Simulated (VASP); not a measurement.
**CaGaH: single point with LDA**

The system is CaGaH.

```
Ca H Ga
1.0
     3.65963    0.04191   -0.03491
     0.04191    3.63002    0.05631
    -0.06219    0.10032    6.45529
Ca H Ga
2 2 2
Cartesian
  0.2039 1.7694 1.1819
  1.9666 3.4770 5.7542
  0.0620 3.5204 0.0738
  1.8187 1.9383 6.1969
  3.4980 1.7852 4.4671
  1.7447 3.6095 1.9199
```

The cell was built by a generator and needn't be a form met in nature.

```
Program             : VASP 6.6.1
Task                : single point
Functional          : LDA
Potentials or basis : VASP PAW LDA potentials, release 64 (Ca_sv, H, Ga_d)
Cutoff              : 520 eV
k mesh              : 5 × 5 × 3, shifted
Occupations         : fermi-dirac, width 0.1 eV
Spin                : no spin polarisation
```

```json
{"Pressure": "21.2 GPa", "Largest force": "6.334 eV/Å", "Band gap on the k mesh": "none (metal or under the smearing width)"}
```

Forces in eV/Å, atoms in the order of the input:
```
Ca  -2.395 -0.300 -0.620
Ca  -1.702  4.925 -3.600
H    1.267  0.393  0.617
H   -0.243 -4.303  1.611
Ga   0.853 -0.374 -1.850
Ga   2.219 -0.340  3.841
```

Stress tensor (GPa, compression positive):
```
20.63 -1.10  0.87
-1.10 32.26 -5.02
 0.87 -5.02 10.86
```

Levels at points of the mesh, in eV from the Fermi level:
```tsv
k point	band 22	band 23	band 24	band 25	band 26	band 27
(0.00, 0.00, 0.50)	-3.03	-1.36	1.08	1.73	2.42	2.79
```

It took 2.7 min on 1 thread of Intel(R) Xeon(R) Platinum 8175M CPU @ 2.50GHz (Skylake/Cascade Lake) (shared host), peak memory 0.22 GiB.

Caveat: so large a pressure means that the cell lies far from this level's equilibrium, or that cutoff or potentials fall short; forces of over 1 eV/Å show positions far from the minimum, so gaps and moduli don't describe the material at rest.
